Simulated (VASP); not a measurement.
All values below come from PBE GGA, VASP's PBE PAW potentials (set 64) (plane waves; VASP).

VASP ran on this input.

INCAR:
```
SYSTEM  =  CsPbCl3
PREC  =  Accurate; ENCUT  =  300; LREAL  =  .FALSE.
LASPH  =  .TRUE.
EDIFF  =  1E-8; NELM  =  100; ALGO  =  Normal
LMAXMIX  =  4
ISMEAR  =  -1; SIGMA  =  0.02
GGA  =  PE
IBRION  =  8; NSW  =  1; ISIF  =  2
LWAVE  =  .FALSE.; LCHARG  =  .FALSE.
LEPSILON  =  .TRUE.
```

File POSCAR:
```
CsPbCl3
1.0
  5.7109800000   0.0000000000   0.0000000000
  0.0000000000   5.7109800000   0.0000000000
  0.0000000000   0.0000000000   5.7109800000
Cs Pb Cl
1 1 3
Cartesian
  0.0000000000   0.0000000000   0.0000000000
  2.8554900000   2.8554900000   2.8554900000
  2.8554900000   0.0000000000   2.8554900000
  0.0000000000   2.8554900000   2.8554900000
  2.8554900000   2.8554900000   0.0000000000
```

**KPOINTS**
```
Automatic mesh
0
Gamma
5 5 5
0 0 0
```

POTCAR, in this order: Cs_sv Pb_d Cl (PBE.64 set). Program: vasp_std.

The run wrote:

### OUTCAR
```
 ion  position               nearest neighbor table
   1  0.000  0.000  0.000-
   2  0.500  0.500  0.500-   3 2.86   4 2.86   5 2.86   5 2.86   3 2.86   4 2.86
   3  0.500  0.000  0.500-   2 2.86   2 2.86
   4  0.000  0.500  0.500-   2 2.86   2 2.86
   5  0.500  0.500  0.000-   2 2.86   2 2.86
  LATTYP: Found a simple cubic cell.
 ALAT       =     5.7109800000
 Subroutine PRICEL returns:
 Original cell was already a primitive cell.
 Subroutine GETGRP returns: Found 48 space group operations
The static configuration has the point symmetry O_h .
The dynamic configuration has the point symmetry O_h .
 Subroutine INISYM returns: Found 48 space group operations
 Subroutine IBZKPT returns following result:
 Found     10 irreducible k-points:

 Following reciprocal coordinates:
            Coordinates               Weight
  0.000000  0.000000  0.000000      1.000000
  0.200000  0.000000  0.000000      6.000000
  0.400000  0.000000  0.000000      6.000000
  0.200000  0.200000  0.000000     12.000000
  0.400000  0.200000  0.000000     24.000000
  0.400000  0.400000  0.000000     12.000000
...
```

### OSZICAR
```
...
RMM:   9    -0.142096186189E+01   -0.21585E-04   -0.14358E-04  1659   0.497E-02    0.197E-02
RMM:  10    -0.142119205251E+01   -0.23019E-03   -0.64434E-05  1527   0.268E-02    0.398E-03
RMM:  11    -0.142121857605E+01   -0.26524E-04    0.24752E-05  1619   0.121E-02    0.127E-03
RMM:  12    -0.142123186253E+01   -0.13286E-04   -0.54478E-06  1633   0.477E-03    0.971E-04
RMM:  13    -0.142123653621E+01   -0.46737E-05   -0.26197E-06  1702   0.257E-03    0.287E-04
RMM:  14    -0.142123606389E+01    0.47232E-06   -0.57075E-06  1654   0.117E-03    0.248E-04
RMM:  15    -0.142123586890E+01    0.19499E-06   -0.58662E-08  1473   0.747E-04    0.224E-04
RMM:  16    -0.142123412262E+01    0.17463E-05    0.16112E-06  1608   0.679E-04    0.116E-04
RMM:  17    -0.142123336603E+01    0.75659E-06   -0.13943E-07  1605   0.630E-04    0.412E-05
RMM:  18    -0.142123355423E+01   -0.18820E-06    0.43267E-07  1398   0.557E-04    0.254E-05
RMM:  19    -0.142123356118E+01   -0.69525E-08    0.56422E-08  1508   0.553E-04    0.609E-06
 Linear response DOF=           4
 Linear response progress:
  Degree of freedom:   1/  4
       N       E                     dE             d eps       ncg     rms          rms(c)
RMM:   1    -0.190212403953E+00   -0.19021E+00    0.82019E-02  1813   0.934E-01
RMM:   2    -0.191774304199E+00   -0.15619E-02   -0.40092E-03  1559   0.223E-01    0.220E-02
RMM:   3    -0.192007435885E+00   -0.23313E-03   -0.46374E-04  1618   0.875E-02    0.862E-03
RMM:   4    -0.192055596154E+00   -0.48160E-04   -0.53941E-05  1605   0.296E-02    0.482E-03
RMM:   5    -0.192098752833E+00   -0.43157E-04   -0.77115E-06  1589   0.132E-02    0.159E-03
RMM:   6    -0.192105924789E+00   -0.71720E-05   -0.16037E-06  1707   0.585E-03    0.796E-04
RMM:   7    -0.192094339323E+00    0.11585E-04   -0.36895E-07  1616   0.257E-03    0.392E-04
RMM:   8    -0.192098965767E+00   -0.46264E-05   -0.10772E-07  1568   0.114E-03    0.940E-05
RMM:   9    -0.192098771321E+00    0.19445E-06   -0.57827E-08  1717   0.590E-04    0.382E-05
RMM:  10    -0.192098589115E+00    0.18221E-06   -0.48899E-08  1578   0.296E-04    0.130E-05
RMM:  11    -0.192098530146E+00    0.58969E-07   -0.49215E-08  1730   0.194E-04    0.363E-06
RMM:  12    -0.192098536276E+00   -0.61303E-08   -0.49216E-08  1786   0.148E-04    0.154E-06
 Linear response progress:
  Degree of freedom:   2/  4
       N       E                     dE             d eps       ncg     rms          rms(c)
RMM:   1    -0.336207221594E+00   -0.33621E+00   -0.24210E-01  1390   0.385E+00
RMM:   2    -0.337487556243E+00   -0.12803E-02   -0.89136E-03  1389   0.635E-01    0.976E-02
RMM:   3    -0.337125492169E+00    0.36206E-03   -0.65210E-04  1568   0.165E-01    0.653E-02
RMM:   4    -0.336606052454E+00    0.51944E-03   -0.92454E-05  1524   0.593E-02    0.752E-03
RMM:   5    -0.336590785352E+00    0.15267E-04   -0.11035E-05  1600   0.190E-02    0.400E-03
RMM:   6    -0.336655030655E+00   -0.64245E-04   -0.27675E-06  1568   0.918E-03    0.919E-04
RMM:   7    -0.336651524329E+00    0.35063E-05   -0.58875E-07  1568   0.343E-03    0.546E-04
RMM:   8    -0.336654885687E+00   -0.33614E-05   -0.18235E-07  1609   0.196E-03    0.193E-04
RMM:   9    -0.336654525992E+00    0.35970E-06   -0.44254E-08  1563   0.887E-04    0.125E-04
RMM:  10    -0.336654746752E+00   -0.22076E-06   -0.13654E-08  1669   0.541E-04    0.342E-05
RMM:  11    -0.336654543810E+00    0.20294E-06   -0.31737E-08  1607   0.282E-04    0.301E-05
RMM:  12    -0.336654602291E+00   -0.58481E-07   -0.17139E-08  1755   0.192E-04    0.531E-06
RMM:  13    -0.336654652681E+00   -0.50390E-07   -0.13861E-08  1723   0.132E-04    0.553E-06
RMM:  14    -0.336654670124E+00   -0.17443E-07   -0.12935E-08  1803   0.112E-04    0.194E-06
RMM:  15    -0.336654685500E+00   -0.15376E-07   -0.65429E-09  1844   0.103E-04    0.111E-06
RMM:  16    -0.336654695120E+00   -0.96207E-08   -0.95588E-09  1777   0.981E-05    0.352E-07
 Linear response progress:
  Degree of freedom:   3/  4
       N       E                     dE             d eps       ncg     rms          rms(c)
RMM:   1    -0.201708704984E+00   -0.20171E+00   -0.57078E-03  2647   0.187E+00
RMM:   2    -0.199770736052E+00    0.19380E-02   -0.10226E-02  2195   0.455E-01    0.493E-02
RMM:   3    -0.200184942339E+00   -0.41421E-03   -0.89178E-04  2371   0.165E-01    0.238E-02
RMM:   4    -0.200535089804E+00   -0.35015E-03   -0.19409E-04  2336   0.685E-02    0.139E-02
RMM:   5    -0.200608021073E+00   -0.72931E-04   -0.19717E-05  2454   0.196E-02    0.887E-03
RMM:   6    -0.200583699611E+00    0.24321E-04   -0.44428E-06  2357   0.104E-02    0.122E-03
RMM:   7    -0.200593479526E+00   -0.97799E-05   -0.78530E-07  2314   0.369E-03    0.743E-04
RMM:   8    -0.200601912780E+00   -0.84333E-05   -0.40562E-07  2286   0.214E-03    0.240E-04
RMM:   9    -0.200598166287E+00    0.37465E-05   -0.20771E-07  2430   0.946E-04    0.146E-04
RMM:  10    -0.200598060809E+00    0.10548E-06   -0.25235E-07  2572   0.490E-04    0.785E-05
RMM:  11    -0.200597781949E+00    0.27886E-06    0.29028E-07  2645   0.297E-04    0.178E-05
RMM:  12    -0.200597898989E+00   -0.11704E-06    0.22136E-07  2751   0.235E-04    0.608E-06
RMM:  13    -0.200597922345E+00   -0.23356E-07    0.51891E-07  2745   0.203E-04    0.515E-06
RMM:  14    -0.200597943293E+00   -0.20948E-07    0.38001E-07  2777   0.194E-04    0.106E-06
RMM:  15    -0.200597960143E+00   -0.16850E-07    0.47626E-07  2758   0.190E-04    0.841E-07
RMM:  16    -0.200597958853E+00    0.12899E-08    0.40391E-07  2637   0.189E-04    0.303E-07
RMM:  17    -0.200597958312E+00    0.54168E-09    0.43349E-07  2619   0.188E-04    0.279E-07
RMM:  18    -0.200597956541E+00    0.17705E-08    0.40864E-07  2631   0.188E-04    0.135E-07
RMM:  19    -0.200597956936E+00   -0.39489E-09    0.42175E-07  2622   0.187E-04    0.154E-07
RMM:  20    -0.200597956486E+00    0.44964E-09    0.40262E-07  2640   0.188E-04    0.136E-07
RMM:  21    -0.200597956905E+00   -0.41842E-09    0.42328E-07  2695   0.188E-04    0.156E-07
 Linear response progress:
  Degree of freedom:   4/  4
       N       E                     dE             d eps       ncg     rms          rms(c)
RMM:   1    -0.204147549935E+00   -0.20415E+00    0.72703E-03  1810   0.196E+00
RMM:   2    -0.200331379084E+00    0.38162E-02   -0.56893E-03  1502   0.523E-01    0.158E-01
RMM:   3    -0.201025749800E+00   -0.69437E-03   -0.97418E-04  1517   0.190E-01    0.611E-02
RMM:   4    -0.201577431454E+00   -0.55168E-03   -0.25923E-04  1522   0.889E-02    0.129E-02
RMM:   5    -0.201652414986E+00   -0.74984E-04   -0.29397E-05  1654   0.306E-02    0.933E-03
RMM:   6    -0.201679745326E+00   -0.27330E-04   -0.53567E-06  1527   0.126E-02    0.235E-03
RMM:   7    -0.201696841336E+00   -0.17096E-04   -0.10143E-06  1553   0.462E-03    0.197E-03
RMM:   8    -0.201700160175E+00   -0.33188E-05   -0.48506E-07  1581   0.221E-03    0.399E-04
RMM:   9    -0.201700113911E+00    0.46263E-07   -0.32212E-07  1664   0.869E-04    0.210E-04
RMM:  10    -0.201700405421E+00   -0.29151E-06   -0.28842E-07  1684   0.485E-04    0.736E-05
RMM:  11    -0.201700322180E+00    0.83241E-07    0.21737E-08  1754   0.288E-04    0.351E-05
RMM:  12    -0.201700282017E+00    0.40163E-07   -0.24618E-07  1750   0.216E-04    0.601E-06
RMM:  13    -0.201700299887E+00   -0.17870E-07   -0.11468E-07  1817   0.196E-04    0.182E-06
RMM:  14    -0.201700298259E+00    0.16283E-08    0.23022E-07  1877   0.187E-04    0.246E-06
RMM:  15    -0.201700290859E+00    0.73997E-08   -0.34034E-07  1773   0.184E-04    0.516E-07
RMM:  16    -0.201700294181E+00   -0.33218E-08   -0.19309E-08  1759   0.183E-04    0.645E-07
 Linear response finished
```

OUTCAR:
```
------------------------ aborting loop because EDIFF is reached ----------------------------------------

 HEAD OF MICROSCOPIC STATIC DIELECTRIC TENSOR (INDEPENDENT PARTICLE, excluding Hartree and local field effects)
 ------------------------------------------------------
           3.856781     0.000000     0.000000
           0.000000     3.856781    -0.000000
           0.000000     0.000000     3.856781
 ------------------------------------------------------

 MACROSCOPIC STATIC DIELECTRIC TENSOR (including local field effects in DFT)
 ------------------------------------------------------
           3.543684     0.000000     0.000000
           0.000000     3.543684     0.000000
           0.000000     0.000000     3.543684
 ------------------------------------------------------

 PIEZOELECTRIC TENSOR (including local field effects)  for field in x, y, z        (e  Angst)
          XX          YY          ZZ          XY          YZ          ZX
  --------------------------------------------------------------------------------
  x     0.00000     0.00000     0.00000     0.00000     0.00000     0.00000
  y     0.00000     0.00000     0.00000     0.00000     0.00000     0.00000
  z     0.00000     0.00000     0.00000     0.00000     0.00000     0.00000

 PIEZOELECTRIC TENSOR (including local field effects)  for field in x, y, z        (C/m^2)
          XX          YY          ZZ          XY          YZ          ZX
  --------------------------------------------------------------------------------
  x     0.00000     0.00000     0.00000     0.00000     0.00000     0.00000
  y     0.00000     0.00000     0.00000     0.00000     0.00000     0.00000
  z     0.00000     0.00000     0.00000     0.00000     0.00000     0.00000

 BORN EFFECTIVE CHARGES (including local field effects) (in |e|, cummulative output)
 ---------------------------------------------------------------------------------
 ion    1
    1     1.27022    -0.00000    -0.00000
    2    -0.00000     1.27022    -0.00000
    3    -0.00000     0.00000     1.27022
 ion    2
    1     3.84733    -0.00000     0.00000
    2    -0.00000     3.84733    -0.00000
    3    -0.00000     0.00000     3.84733
 ion    3
    1    -0.78817     0.00000    -0.00000
    2    -0.00000    -3.54121     0.00000
    3    -0.00000    -0.00000    -0.78817
 ion    4
    1    -3.54121     0.00000     0.00000
    2     0.00000    -0.78817     0.00000
    3    -0.00000     0.00000    -0.78817
 ion    5
    1    -0.78817     0.00000    -0.00000
    2     0.00000    -0.78817    -0.00000
    3     0.00000    -0.00000    -3.54121

   1 f  =    3.662949 THz    23.014988 2PiTHz  122.182829 cm-1    15.148733 meV
             X         Y         Z           dx          dy          dz
      0.000000  0.000000  0.000000    -0.001094   -0.023641   -0.000000
      2.855490  2.855490  2.855490    -0.013733   -0.296844    0.000000
      2.855490  0.000000  2.855490    -0.003969    0.945762    0.000000
      0.000000  2.855490  2.855490     0.043755   -0.085798    0.000000
      2.855490  2.855490  0.000000    -0.003969   -0.085798    0.000000

   2 f  =    3.662949 THz    23.014988 2PiTHz  122.182829 cm-1    15.148733 meV
             X         Y         Z           dx          dy          dz
      0.000000  0.000000  0.000000     0.000000    0.000000   -0.023666
      2.855490  2.855490  2.855490     0.000000    0.000000   -0.297161
      2.855490  0.000000  2.855490     0.000000   -0.000000   -0.085889
      0.000000  2.855490  2.855490    -0.000000    0.000000   -0.085889
      2.855490  2.855490  0.000000     0.000000    0.000000    0.946774

   3 f  =    3.662949 THz    23.014988 2PiTHz  122.182829 cm-1    15.148733 meV
             X         Y         Z           dx          dy          dz
      0.000000  0.000000  0.000000    -0.023641    0.001094   -0.000000
      2.855490  2.855490  2.855490    -0.296844    0.013733   -0.000000
      2.855490  0.000000  2.855490    -0.085798   -0.043755    0.000000
      0.000000  2.855490  2.855490     0.945762    0.003969   -0.000000
      2.855490  2.855490  0.000000    -0.085798    0.003969    0.000000

   4 f  =    1.738491 THz    10.923258 2PiTHz   57.989804 cm-1     7.189816 meV
             X         Y         Z           dx          dy          dz
      0.000000  0.000000  0.000000    -0.006273   -0.003174    0.224310
      2.855490  2.855490  2.855490     0.016050    0.008120   -0.573910
      2.855490  0.000000  2.855490    -0.015494    0.001047    0.554010
      0.000000  2.855490  2.855490     0.002070   -0.007838    0.554010
      2.855490  2.855490  0.000000    -0.015494   -0.007838   -0.074008

   5 f  =    1.738491 THz    10.923258 2PiTHz   57.989804 cm-1     7.189816 meV
             X         Y         Z           dx          dy          dz
      0.000000  0.000000  0.000000    -0.125382    0.186126   -0.000873
      2.855490  2.855490  2.855490     0.320799   -0.476214    0.002234
      2.855490  0.000000  2.855490    -0.309675   -0.061409   -0.002157
      0.000000  2.855490  2.855490     0.041368    0.459701   -0.002157
      2.855490  2.855490  0.000000    -0.309675    0.459701    0.000288

   6 f  =    1.738491 THz    10.923258 2PiTHz   57.989804 cm-1     7.189816 meV
             X         Y         Z           dx          dy          dz
      0.000000  0.000000  0.000000     0.186022    0.125345    0.006976
      2.855490  2.855490  2.855490    -0.475949   -0.320704   -0.017848
      2.855490  0.000000  2.855490     0.459445   -0.041356    0.017229
      0.000000  2.855490  2.855490    -0.061375    0.309583    0.017229
      2.855490  2.855490  0.000000     0.459445    0.309583   -0.002302

   7 f  =    1.160045 THz     7.288778 2PiTHz   38.694939 cm-1     4.797559 meV
             X         Y         Z           dx          dy          dz
      0.000000  0.000000  0.000000    -0.000000   -0.000000   -0.000000
      2.855490  2.855490  2.855490    -0.000000    0.000000    0.000000
      2.855490  0.000000  2.855490    -0.652439    0.000000   -0.272248
      0.000000  2.855490  2.855490     0.000000   -0.014289    0.272248
      2.855490  2.855490  0.000000     0.652439    0.014289    0.000000

   8 f  =    1.160045 THz     7.288778 2PiTHz   38.694939 cm-1     4.797559 meV
...
```
(Selected blocks of OUTCAR.)

The structure is a typed CsPbCl3 crystal (Pm-3m). The cell was not relaxed at this level. The run is one of a series of settings (EDIFF = 1E-8, IBRION = 8, LEPSILON = .TRUE., NSW = 1 against the base run), some of them coarse on purpose.
